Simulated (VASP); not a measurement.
VASP runs on KIO3 (space group R3m) share one base input (LDA (Ceperley-Alder, Perdew-Zunger), plane waves, VASP's LDA PAW potentials (set 64)) and change the settings named in each case.

POSCAR:
```
KIO3
1
    3.1527970000     1.8202680000     2.6647140000
   -3.1527970000     1.8202680000     2.6647140000
    0.0000000000    -3.6405360000     2.6647140000
K I O
1 1 3
Direct
  0.0083300000   0.0083300000   0.0083300000
  0.5068500000   0.5068500000   0.5068500000
  0.5454150000   0.5454150000   0.0990900000
  0.0990900000   0.5454150000   0.5454150000
  0.5454150000   0.0990900000   0.5454150000
```

**KPOINTS**
```
Regular mesh
0
G
  5 5 5
0 0 0
```

**INCAR**
```
ALGO  =  Normal
EDIFF  =  1E-6
ENCUT  =  400
ISIF  =  2
ISMEAR  =  0
LASPH  =  .TRUE.
LCHARG  =  .FALSE.
LMAXMIX  =  4
LREAL  =  .FALSE.
LWAVE  =  .FALSE.
NELM  =  100
PREC  =  Accurate
SIGMA  =  0.01
SYSTEM  =  KIO3
```

POTCAR, in this order: K_sv I O (LDA.64 set). Program: vasp_std.

```csv
change,E(σ→0) (eV/atom),pressure (GPa)
base run,-5.0447,-9.36
"GGA = PS, POTCAR K_sv I O (PBE.64 set)",-4.7028,-6.38
"GGA_COMPAT = .FALSE., LNONCOLLINEAR = .TRUE., LSORBIT = .TRUE., MAGMOM = 0.0 0.0 0.0 0.0 0.0 0.0 0.0 0.0 0.0 0.0 0.0 0.0 0.0 0.0 0.0, program vasp_ncl",-5.0694,-9.26
KPOINTS 1×1×1 Γ-centred mesh,-5.6191,-13.20
```
 Energies of different potentials or functionals have different zeros.  Unless said otherwise, spin-orbit coupling is left out, though it shifts the bands of the heavy elements here. At 400 eV the pressure can carry a Pulay error.

Left out are runs that ran out of time, are held back, or changed the cell or the kind of run, fixed moments of cells without a moment, rows past the twelfth, gaps on odd meshes, pressures of charged cells and columns that move by less than the noise.

The structure comes from a computed database's KIO3 entry (R3m); how it stands against other phases isn't given here. The cell was not relaxed at this level, its lattice was scaled by up to 2.5 %.
